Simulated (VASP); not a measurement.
VASP runs on ReSe$_{2}$ (atoms displaced from the space group 160 structure) share one base input (PBE GGA, plane waves, VASP's PBE PAW potentials (set 64)) and change the settings named in each case.

File POSCAR:
```
ReSe2
13.0021520
  0.1291371613   0.0745573502   0.5000000000
 -0.1291371613   0.0745573502   0.5000000000
  0.0000000000  -0.1491147773   0.5000000000
Re Se
1 2
Cartesian
  0.0010704179   0.0025930308   0.0028155000
  0.0024338481   0.0017606148   1.1240890000
 -0.0035042660  -0.0043537482   0.8730455000
```

File KPOINTS:
```
Automatic mesh
0
Gamma
4 4 4
0 0 0
```

**INCAR**
```
SYSTEM = ReSe2
PREC = Accurate; ENCUT = 300; LREAL = .False.
LASPH = .True.
EDIFF = 1E-6; NELM = 100; ALGO = Normal
LMAXMIX = 6
ISMEAR = 0; SIGMA = 0.1
GGA = PE
ISIF = 2
LWAVE = .False.; LCHARG = .False.
```

POTCAR, in this order: Re Se (PBE.64 set). Program: vasp_std.

```json
[
 {"change": "base run", "E(σ→0) (eV/atom)": "-6.5137", "pressure (GPa)": "0.52", "largest force (eV/Å)": "1.026", "−TS (eV)": "-0.0298"},
 {"change": "GGA removed, POTCAR Re Se (LDA.64 set)", "E(σ→0) (eV/atom)": "-7.4086", "pressure (GPa)": "-6.32", "largest force (eV/Å)": "0.951", "−TS (eV)": "-0.0297"},
 {"change": "GGA_COMPAT = .FALSE., LNONCOLLINEAR = .TRUE., LSORBIT = .TRUE., MAGMOM = 0.0 0.0 0.0 0.0 0.0 0.0 0.0 0.0 0.0, program vasp_ncl", "E(σ→0) (eV/atom)": "-6.6373", "pressure (GPa)": "…", "largest force (eV/Å)": "…", "−TS (eV)": "…"},
 {"change": "KPOINTS 2×2×2 Γ-centred mesh", "E(σ→0) (eV/atom)": "-6.1164", "pressure (GPa)": "4.26", "largest force (eV/Å)": "1.693", "−TS (eV)": "-0.0353"}
]
```

Task: Some entries are withheld; supply them.

Result: 
- GGA_COMPAT = .FALSE., LNONCOLLINEAR = .TRUE., LSORBIT = .TRUE., MAGMOM = 0.0 0.0 0.0 0.0 0.0 0.0 0.0 0.0 0.0, program vasp_ncl, pressure (GPa): 1.01
- GGA_COMPAT = .FALSE., LNONCOLLINEAR = .TRUE., LSORBIT = .TRUE., MAGMOM = 0.0 0.0 0.0 0.0 0.0 0.0 0.0 0.0 0.0, program vasp_ncl, largest force (eV/Å): 1.040
- GGA_COMPAT = .FALSE., LNONCOLLINEAR = .TRUE., LSORBIT = .TRUE., MAGMOM = 0.0 0.0 0.0 0.0 0.0 0.0 0.0 0.0 0.0, program vasp_ncl, −TS (eV): -0.0198

Energies of different potentials or functionals have different zeros.  Unless said otherwise, spin-orbit coupling is left out, though it shifts the bands of the heavy elements here. At 300 eV the pressure can carry a Pulay error. The 4×4×4 mesh is coarse for this metallic cell and wasn't checked against a denser one: going from 2×2×2 to 4×4×4 moves pressure and force far more than spin-orbit coupling does, so the small spin-orbit shifts hold for this mesh only.

Left out are runs that ran out of time, are held back, or changed the cell or the kind of run, fixed moments of cells without a moment, rows past the twelfth, gaps on odd meshes, pressures of charged cells and columns that move by less than the noise.

The structure was generated: ReSe2 was put into an ordered model structure, which need not be its known phase. The cell was not relaxed at this level, its atoms were moved at random.
